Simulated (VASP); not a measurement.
Computed with PBE GGA, VASP's PBE PAW potentials (set 64) (plane waves; VASP).

VASP ran on this input.

POSCAR:
```
Hf
5.0587140
  0.3163765949  -0.5479803292   0.0000000000
  0.3163765949   0.5479803292   0.0000000000
  0.0000000000   0.0000000000   0.9999999037
Hf
2
direct
  0.3288237437   0.6711762563   0.2500000000
  0.6666670000   0.3333330000   0.7500000000
```

### KPOINTS
```
Automatic mesh
0
Gamma
12 12 8
0 0 0
```

### INCAR
```
ALGO = Normal
EDIFF = 1E-7
ENCUT = 480
GGA = PE
ISIF = 2
ISMEAR = 1
LASPH = .True.
LCHARG = .False.
LMAXMIX = 6
LREAL = .False.
LWAVE = .False.
NELM = 100
PREC = Accurate
SIGMA = 0.1
SYSTEM = Hf
```

POTCAR, in this order: Hf_pv (PBE.64 set). Program: vasp_std.

### Question
What will the output report for the number of irreducible k-points (NKPTS), number of bands (NBANDS), largest plane-wave count, number of space-group operations, FFT grid (NGX, NGY, NGZ)?

### Answer

The number of irreducible k-points (NKPTS) comes out as 215. The number of bands (NBANDS) is 14. The largest plane-wave count comes out as 1090. The number of space-group operations comes out as 8 and the FFT grid (NGX, NGY, NGZ) is 24 × 24 × 36.

The compound is Hf in the hcp structure. This cell was strained or had an atom moved on purpose.
